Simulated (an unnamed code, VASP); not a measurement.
# TlGe: VASP beside the unnamed code

Aim: how closely do two programs agree when they are given the same cell, functional and k mesh? The cell is invented: As first built, before any earlier steps moved the atoms: it takes the TlC structure with some of its atoms replaced by other elements, volume scaled by an estimate. It may not be a known or stable phase. The cell comes out of the VASP series on this material, whose earlier steps may have relaxed, scaled or displaced it; both programs get it as it stands.

Main program and level: unnamed code; plane waves, with VASP 6.6.1 beside it; band structure at r2SCAN.

## (1) Set-up

The structure is cubic, space group Pm-3m (No. 221). Conventional cell: a = 3.641 Å, b = 3.641 Å, c = 3.641 Å, α = 90.00°, β = 90.00°, γ = 90.00°. Nearest to Tl lie 8 Ge at 3.15 Å. Nearest to Ge lie 8 Tl at 3.15 Å. As first built, before any earlier steps moved the atoms: sites of the TlC structure (space group 221) filled with other elements, volume scaled by an estimate. Farther neighbours are not listed.

## (2) the unnamed code: band structure, r2SCAN

The unnamed code runs on its default PAW (the set named soft_2) files.

The same path points are solved in both programs, so levels can be compared one by one.

Contents of input.yaml:

```yaml
crystal:
  lattice:
    - [3.6413324841, 0.0, 0.0]
    - [0.0, 3.6413324841, 0.0]
    - [0.0, 0.0, 3.6413324841]
  atoms:
    - { symbol: Tl, position: [0.0, 0.0, 0.0] }
    - { symbol: Ge, position: [0.5, 0.5, 0.5] }
hamiltonian:
  xc: r2scan
  pseudopotentials: { kind: paw }
kpoints:
  mp_grid: { grid: [6, 6, 6] }
  band_path:
    path:
      - [0.0, 0.0, 0.0]
      - [0.0, 0.1, 0.0]
      - [0.0, 0.2, 0.0]
      - [0.0, 0.3, 0.0]
      - [0.0, 0.43333, 0.0]
      - [0.0, 0.5, 0.0]
      - [0.1, 0.5, 0.0]
      - [0.2, 0.5, 0.0]
      - [0.33333, 0.5, 0.0]
      - [0.43333, 0.5, 0.0]
      - [0.5, 0.5, 0.0]
      - [0.36667, 0.36667, 0.0]
      - [0.26667, 0.26667, 0.0]
      - [0.16667, 0.16667, 0.0]
      - [0.06667, 0.06667, 0.0]
      - [0.03333, 0.03333, 0.03333]
      - [0.13333, 0.13333, 0.13333]
      - [0.23333, 0.23333, 0.23333]
      - [0.33333, 0.33333, 0.33333]
      - [0.46667, 0.46667, 0.46667]
      - [0.46667, 0.5, 0.46667]
      - [0.36667, 0.5, 0.36667]
      - [0.23333, 0.5, 0.23333]
      - [0.13333, 0.5, 0.13333]
      - [0.03333, 0.5, 0.03333]
      - [0.5, 0.5, 0.03333]
      - [0.5, 0.5, 0.16667]
      - [0.5, 0.5, 0.26667]
      - [0.5, 0.5, 0.36667]
      - [0.5, 0.5, 0.5]
    npoints: 1
scf:
  occupations: { method: gaussian, width: 0.05 }
  n_extra_bands: 7
output:
  forces: true
  stress: true
  eigenvalues: true
```

Run with:

```console
> dft run input.yaml --threads 2 --pin off --max-ram 4608MiB --backend cpu --events-out ev --progress --plain --runs-dir out
```

Numbers of over 12 decimals in the logs are rounded to 6 here.

The log of the run:

```text
scf.n_extra_bands = 7 over 14 filled bands (N_el = 27.0): the run solves 21 bands
Engine: dft, x86_64-unknown-linux-gnu
Pseudopotentials: kind: paw
Pseudopotential: Tl, paw, valence charge 13, recommended cutoff 500 eV (meta_gga), Tl.paw
Pseudopotential: Ge, paw, valence charge 14, recommended cutoff 500 eV (meta_gga), Ge.paw
Functional definition: r2SCAN
  parameter k0 = 0.174
  parameter k1 = 0.065
  parameter a1 = 4.9479
  exchange = r2scan_x(k0 = k0, k1 = k1, a1 = a1)
  correlation = r2scan_c
Crystal: 2 atoms, lattice volume = 48.282 Å³
Basis set: ecut = 500 eV, 1237 PW (Γ), exchange–correlation on 108×108×108 points (64 copies of the dense FFT grid, shifted against one another)
Bands: 21, of which v1, the nominal top of the filled ones, is band 14 counted from 1 (13 counted from 0)
Symmetry: 48 space group operations
Space group: Pm-3m (ITA 221), of the structure as read, at distance tolerance 3.6e-5 Å
k-points: 20 of 216
Non-local potential: Tl, projectors of the file, l = 0: 2, l = 1: 2, l = 2: 2, l = 3: 1
Non-local potential: Ge, projectors of the file, l = 0: 2, l = 1: 2, l = 2: 3, l = 3: 1
PAW form: soft (Blöchl's): semilocal exchange-correlation on the pseudo side does not see the compensation charge
PAW frozen core: Tl, regenerated for the run's functional (the file was generated under x = pbe(κ = 0.804, μ = 0.219515), c = pbe(β = 0.066725))
PAW frozen core: Ge, regenerated for the run's functional (the file was generated under x = pbe(κ = 0.804, μ = 0.219515), c = pbe(β = 0.066725))
PAW one-centre angular grid: Tl, 590 points (default); XC on 160 Gauss nodes
PAW one-centre angular grid: Ge, 590 points (default); XC on 160 Gauss nodes
Initial density: superposition of atomic densities (neutral atoms: chi_scale 0, normalization atom), corrected by the library's trained network
Initial wavefunctions: pseudopotential atomic-orbital guess
Functional: x = r2scan, c = r2scan; τ floored in thin density (d = 2e-4 eV/Å³)
SCF iter   1: F=—  HF=-15760.532921 eV  |F-HF|=—  |Δ(HF+E_count)|=         —  Δρ=8.86e-3  dr2=2.99e-2  dr2_τ=8.49e-3  ethr=1.77e-3  ⟨swp⟩=6.1  Hψ=2175  notcnv=0  defer=1
preconditioner: auto → Resta (q_TF=auto, 2.476 Å⁻¹)  ε∞=2.5  [insulator: Δε(μ)=0.130 eV  Ē_g=22.681 eV  σ=0.050 eV  W_gap=0.79  n_scr=18 (ndim 8)  ℏωp=27.8 eV  f_vac=0.000  D(μ)=1.89/eV (n_scr^D=18)  ε∞_Penn≈2.5]
SCF iter   2: F=—  HF=-15760.532248 eV  |F-HF|=—  |Δ(HF+E_count)|=   6.73e-4  Δρ=3.12e-3  dr2=4.57e-3  dr2_τ=4.03e-4  ethr=1.11e-4  ⟨swp⟩=2.0  Hψ=962  notcnv=0  defer=39
SCF iter   3: F=—  HF=-15760.532495 eV  |F-HF|=—  |Δ(HF+E_count)|=   2.47e-4  Δρ=1.06e-3  dr2=7.15e-4  dr2_τ=1.76e-5  ethr=1.69e-5  ⟨swp⟩=2.4  Hψ=620  notcnv=0  defer=39
SCF iter   4: F=—  HF=-15760.532694 eV  |F-HF|=—  |Δ(HF+E_count)|=   1.99e-4  Δρ=3.18e-4  dr2=4.33e-5  dr2_τ=3.89e-6  ethr=2.65e-6  ⟨swp⟩=2.5  Hψ=625  notcnv=0  defer=39
SCF iter   5: F=—  HF=-15760.532756 eV  |F-HF|=—  |Δ(HF+E_count)|=   6.23e-5  Δρ=1.06e-4  dr2=3.29e-6  dr2_τ=1.61e-7  ethr=1.60e-7  ⟨swp⟩=2.0  Hψ=652  notcnv=0  defer=39
SCF iter   6: F=-15760.532763 eV  HF=-15760.532763 eV  |F-HF|=2.85e-8  |Δ(HF+E_count)|=   6.63e-6  Δρ=9.65e-6  dr2=4.09e-8  dr2_τ=3.55e-9  ethr=3.70e-10  ⟨swp⟩=7.7  Hψ=2429  notcnv=0
SCF 1 converged in 6 iterations: F = -15760.532763 eV  dr2 = 4.09e-8
  greatest PAW one-centre occupation: 0.998 electrons in one spin orbital (limit 2), on the Ge atom at site 1 (counted from 0), in its partial waves of l = 2
NSCF: frozen V_eff on 30 k-points
SCF converged after 6 iterations
Free energy (F): -15760.532763 eV
Harris-Foulkes:  -15760.532763 eV  (|F-HF|=2.85e-8)
Internal energy: -15760.530328 eV  (E = F + TS)
E sigma→0 (E₀):  -15760.531545 eV
Entropy (-TS):   -0.002435 eV (-1.217 meV/atom)
Fermi energy:    10.377889 eV
--- Per-component energies (eV) ---
  E_band       = -129.358473
  E_kinetic    = 444.575407
  E_local      = -3106.976163  (includes V_loc(G=0)·N_el)
  E_nonlocal   = 732.854452
  E_hartree    = 1302.775327
  E_xc         = -286.824723
  E_vxc        = -223.614359  (∫ρ·V_xc dr)
  E_paw        = -12222.053850  (= ΣΔE_a)
  E_vpaw       = -597.709961  (= ΣTr[D̂ρ^β])
  E_aug_tail   = 0.000034  (compensation charges beyond the density's cutoff)
  E_vtau       = 15.963709  (kinetic-family band-sum trace: ∫τ·v_τ [+ j·A + Jᵃ·Aᵃ] dr)
  E_ewald      = -2624.834807
  E_core_change = -0.046005  (= ΣΔE_core)
  E_smearing   = -0.002435  (= −TS)
  E_closure    = -0.000000  (closes the sum)
  Σ components = -15760.532763   (vs F -15760.532763, Δ=0.00e0)
--- Forces (eV/Å), atoms counted from 1 ---
  atom   1  Tl     0.00000000     0.00000000    -0.00000000
  atom   2  Ge     0.00000000    -0.00000000    -0.00000000
  max |Σ_I F_I| component: 3.05e-29 eV/Å
--- Stress (GPa, compression-positive) ---
        1.233445       0.000000       0.000000
        0.000000       1.233445       0.000000
        0.000000       0.000000       1.233445
  P = ⅓ Tr σ = 1.2334 GPa (12.334 kbar)
--- Band table (eV; the first three rows and the last of 20) ---
  k-point 0: bands = [... 10 lower, -1.4967, 7.9796, 10.5381, 10.5381, 10.5381, 16.4007, 16.4007, 20.8011, ... 3 higher]
  k-point 1: bands = [... 10 lower, -1.1953, 6.4878, 10.9283, 10.9283, 11.0365, 16.5508, 17.7996, 19.4019, ... 3 higher]
  k-point 2: bands = [... 10 lower, -0.1869, 4.0526, 11.9893, 11.9893, 12.0132, 15.8562, 16.9400, 16.9842, ... 3 higher]
  k-point 19: bands = [... 10 lower, 3.5308, 6.7357, 9.5342, 9.5342, 9.5342, 10.5396, 10.5396, 10.5396, ... 3 higher]
```

Elapsed: 3.2 s, on 2 threads of Intel Xeon Platinum 8375C at 2.90GHz (Ice Lake), shared host; peak memory 0.47 GiB.

## (3) VASP: band structure, r2SCAN

The same cell, functional, mesh and smearing now go to VASP, with its own data sets and cutoff.

Lines of VASP's logs that name or quote its potential files are left out.

Contents of INCAR:

```
SYSTEM = TlGe
PREC = Accurate
ENCUT = 410
EDIFF = 1E-06
NELM = 100
ISMEAR = 0
SIGMA = 0.05
LREAL = .FALSE.
ALGO = Normal
METAGGA = R2SCAN
LASPH = .TRUE.
NBANDS = 25
LORBIT = 11
LWAVE = .FALSE.
LCHARG = .FALSE.
```

Contents of POSCAR:

```
TlGe
1.0
    3.6413324841      0.0000000000      0.0000000000
    0.0000000000      3.6413324841      0.0000000000
    0.0000000000      0.0000000000      3.6413324841
Tl Ge
1 1
Direct
    0.0000000000      0.0000000000      0.0000000000
    0.5000000000      0.5000000000      0.5000000000
```

Contents of KPOINTS:

```
Automatic mesh
0
Gamma
6 6 6
0 0 0
```

Contents of KPOINTS_OPT:

```
Line mode
16
Line-mode
Reciprocal
  0.00000000   0.00000000   0.00000000 GAMMA
  0.00000000   0.50000000   0.00000000 X

  0.00000000   0.50000000   0.00000000 X
  0.50000000   0.50000000   0.00000000 M

  0.50000000   0.50000000   0.00000000 M
  0.00000000   0.00000000   0.00000000 GAMMA

  0.00000000   0.00000000   0.00000000 GAMMA
  0.50000000   0.50000000   0.50000000 R

  0.50000000   0.50000000   0.50000000 R
  0.00000000   0.50000000   0.00000000 X

  0.50000000   0.50000000   0.00000000 M
  0.50000000   0.50000000   0.50000000 R
```

PAW data sets: Tl_d and Ge_d (PBE family, release 64).

Run with:

```console
> mpirun -np 1 vasp_std
```

The log of the run:

```text
[banner, memory and clock lines left out]
running    1 mpi-ranks, on    1 nodes
 distrk:  each k-point on    1 cores,    1 groups
 distr:  one band on    1 cores,    1 groups

 POSCAR found type information on POSCAR TlGe
 POSCAR found :  2 types and       2 ions
|                                                                             |
|               ----> ADVICE to this user running VASP <----                  |
|                                                                             |
|     You enforced a specific xc type in the INCAR file but a different       |
|     [... a line on the potential file left out ...]
|     I HOPE YOU KNOW WHAT YOU ARE DOING!                                     |
|                                                                             |

 LDA part: xc-table for (None), standard interpolation
 POSCAR, INCAR and KPOINTS ok, starting setup
 FFT: planning ... GRIDC
 FFT: planning ... GRID_SOFT
 FFT: planning ... GRID
 WAVECAR not read
 entering main loop
       N       E                     dE             d eps       ncg     rms          rms(c)
DAV:   1     0.101415052063E+03    0.10142E+03   -0.11567E+04  1235   0.200E+03
DAV:   2    -0.523979199888E+02   -0.15381E+03   -0.14628E+03  1064   0.465E+02
DAV:   3    -0.707972429842E+02   -0.18399E+02   -0.18237E+02  1119   0.918E+01
DAV:   4    -0.712802712031E+02   -0.48303E+00   -0.48276E+00  1204   0.148E+01
DAV:   5    -0.712889310239E+02   -0.86598E-02   -0.86594E-02  1217   0.223E+00    0.367E+00
DAV:   6    -0.660902457827E+02    0.51987E+01   -0.13310E+00  1109   0.103E+01    0.380E+00
DAV:   7    -0.660845719598E+02    0.56738E-02   -0.25705E-02  1298   0.136E+00    0.258E+00
DAV:   8    -0.660859746948E+02   -0.14027E-02   -0.21367E-02  1279   0.131E+00    0.317E-01
DAV:   9    -0.660853535776E+02    0.62112E-03   -0.13515E-03  1291   0.383E-01    0.756E-02
DAV:  10    -0.660853676799E+02   -0.14102E-04   -0.78995E-04  1346   0.304E-01    0.505E-02
DAV:  11    -0.660853463905E+02    0.21289E-04   -0.79850E-05  1323   0.932E-02    0.964E-03
DAV:  12    -0.660853481000E+02   -0.17095E-05   -0.73830E-06  1173   0.189E-02    0.232E-03
DAV:  13    -0.660853479858E+02    0.11412E-06   -0.63316E-07   707   0.955E-03
   1 F= -.66085348E+02 E0= -.66084120E+02  d E =-.245554E-02
 Start KPOINTS_OPT (optional k-point list driver)
k-point batch [1-20\96]
       N       E                     dE             ncg
DAV:   1    -0.126866202799E+04   -0.85670E+04     1226
DAV:   2    -0.430180914824E+04   -0.30331E+04     1009
DAV:   3    -0.467208899201E+04   -0.37028E+03     1208
DAV:   4    -0.468194098516E+04   -0.98520E+01     1146
DAV:   5    -0.468212151900E+04   -0.18053E+00     1276
DAV:   6    -0.468212758432E+04   -0.60653E-02     1178
DAV:   7    -0.468212787143E+04   -0.28711E-03     1300
DAV:   8    -0.468212788167E+04   -0.10243E-04     1143
DAV:   9    -0.468212788215E+04   -0.47822E-06      818
[...]
k-point batch [81-96\96]
       N       E                     dE             ncg
DAV:   1     0.160136759036E+04   -0.16109E+05      989
DAV:   2    -0.844155281161E+03   -0.24455E+04      817
DAV:   3    -0.112831745924E+04   -0.28416E+03     1004
DAV:   4    -0.113552573787E+04   -0.72083E+01     1056
DAV:   5    -0.113566099038E+04   -0.13525E+00      998
DAV:   6    -0.113566603372E+04   -0.50433E-02     1031
DAV:   7    -0.113566628652E+04   -0.25279E-03     1071
DAV:   8    -0.113566629689E+04   -0.10377E-04      965
DAV:   9    -0.113566629738E+04   -0.48870E-06      719
```

Parts of OUTCAR (step 3):

```text
ion  position               nearest neighbor table
   1  0.000  0.000  0.000-   2 3.15   2 3.15   2 3.15   2 3.15   2 3.15   2 3.15   2 3.15   2 3.15

  LATTYP: Found a simple cubic cell.
 ALAT       =     3.6413324841

 Subroutine GETGRP returns: Found 48 space group operations
 (whereof 48 operations were pure point group operations)

The static configuration has the point symmetry O_h .

 Found     20 irreducible k-points:

   k-points           NKPTS =     20   k-points in BZ     NKDIM =     20   number of bands    NBANDS=     25

   dimension x,y,z NGX =    24 NGY =   24 NGZ =   24
   dimension x,y,z NGXF=    48 NGYF=   48 NGZF=   48

   ENCUT  =  410.0 eV  30.13 Ry    5.49 a.u.   6.01  6.01  6.01*2*pi/ulx,y,z

   NELECT =      27.0000    total number of electrons

 k-points in reciprocal lattice and weights: Automatic mesh
   0.00000000  0.00000000  0.00000000       0.005
   0.16666667  0.00000000  0.00000000       0.028
   0.33333333  0.00000000  0.00000000       0.028
   0.50000000  0.00000000  0.00000000       0.014
   0.16666667  0.16666667  0.00000000       0.056
   0.33333333  0.16666667  0.00000000       0.111
   0.50000000  0.16666667  0.00000000       0.056
   0.33333333  0.33333333  0.00000000       0.056
   0.50000000  0.33333333  0.00000000       0.056
[...]
0.50000000  0.50000000  0.33333333       0.028
   0.50000000  0.50000000  0.50000000       0.005

 average (electrostatic) potential at core
       1 -89.2043       2 -78.0506

 E-fermi :   6.4153

 k-point     1 :       0.0000    0.0000    0.0000
  band No.  band energies     occupation
    ...
      8      -5.5010      2.00000
      9      -5.4192      2.00000
     10      -5.4192      2.00000
     11      -5.4192      2.00000
     12       4.0042      2.00000
     13       6.5799      0.00000
     14       6.5799      0.00000
     15       6.5799      0.00000
     16      12.4582      0.00000
     17      12.4582      0.00000
    ...

 k-point     2 :       0.1667    0.0000    0.0000
  band No.  band energies     occupation
    ...
      8      -5.4584      2.00000
      9      -5.4584      2.00000
     10      -5.4164      2.00000
     11      -5.1578      2.00000
     12       2.5186      2.00000
     13       6.9701      0.00000
     14       6.9701      0.00000
     15       7.0731      0.00000
     16      12.6101      0.00000
     17      13.8531      0.00000
    ...

 k-point     3 :       0.3333    0.0000    0.0000
  band No.  band energies     occupation
    ...
      8      -5.5350      2.00000
      9      -5.5350      2.00000
     10      -5.4108      2.00000
     11      -4.1492      2.00000
     12       0.0871      2.00000
     13       8.0312      0.00000
     14       8.0312      0.00000
     15       8.0474      0.00000
     16      11.8907      0.00000
     17      13.0048      0.00000
    ...

  Total        0.3001509      0.3001509      0.3001509     -0.0000000      0.0000000     -0.0000000
  in kB        9.9602254      9.9602254      9.9602254     -0.0000000      0.0000000     -0.0000000
  external PRESSURE =       9.9602254 kB  Pullay stress =       0.0000000 kB

  energy-cutoff  :      410.00
  volume of cell :       48.28
      direct lattice vectors                 reciprocal lattice vectors
     3.641332484  0.000000000  0.000000000     0.274624744  0.000000000  0.000000000
     0.000000000  3.641332484  0.000000000     0.000000000  0.274624744  0.000000000
     0.000000000  0.000000000  3.641332484     0.000000000  0.000000000  0.274624744

 POSITION                                       TOTAL-FORCE (eV/Angst)
 -----------------------------------------------------------------------------------
      0.00000      0.00000      0.00000         0.000000      0.000000      0.000000
      1.82067      1.82067      1.82067         0.000000      0.000000      0.000000
 -----------------------------------------------------------------------------------
    total drift:                                0.000000      0.000000     -0.000000

  FREE ENERGIE OF THE ION-ELECTRON SYSTEM (eV)
  ---------------------------------------------------
  free  energy   TOTEN  =       -66.0853479858 eV

  energy  without entropy=      -66.0828924487  energy(sigma->0) =      -66.08412022

 total charge
# of ion       s       p       d       tot
------------------------------------------
    1        1.151   0.425   9.646  11.222
    2        1.277   0.880   9.981  12.138
--------------------------------------------------
tot          2.428   1.305  19.627  23.360

[... 3 further parts left out ...]
```

The run ends at a pressure of 1.00 GPa.

## (4) Differences

Known differences besides the PAW data sets themselves: VASP keeps PBE cores, the unnamed code makes them for the functional; the cutoff is 500 eV in the unnamed code and 410 eV in VASP. Total energies have different zeros and are not compared.

Both answers:

```tsv
quantity	unnamed code	VASP	difference
pressure (GPa)	1.23	1.00	+0.24
```

Levels from 3 eV below to 2 eV above the Fermi level differ by 5 meV r.m.s. and 13 meV at most; each VASP level is matched to the nearest of the unnamed code, which flatters the figure a little.

## (5) Summary of results

* r.m.s. difference of levels near the Fermi level (band structure, r2SCAN): 5.3 meV

In words: The r.m.s. difference of levels near the Fermi level is 5.3 meV (band structure, r2SCAN), within the 80 meV picked in this series as the mark of a large difference. Differences of this kind measure data sets and numerical settings, not the functional's error against experiment.

[Lines on the potential files, build, host, timing and source positions are cut from VASP's logs without a mark.]

[Logs are printed without paths, hosts, clocks, repeated set-up lines and the standing remarks that a program may print on its own settings, such as how far it seeks lower states.]

[Hosts, paths, dates, database ids (printed as entryN), source tags and the programs' standing remarks are cut or masked in the printed files.]
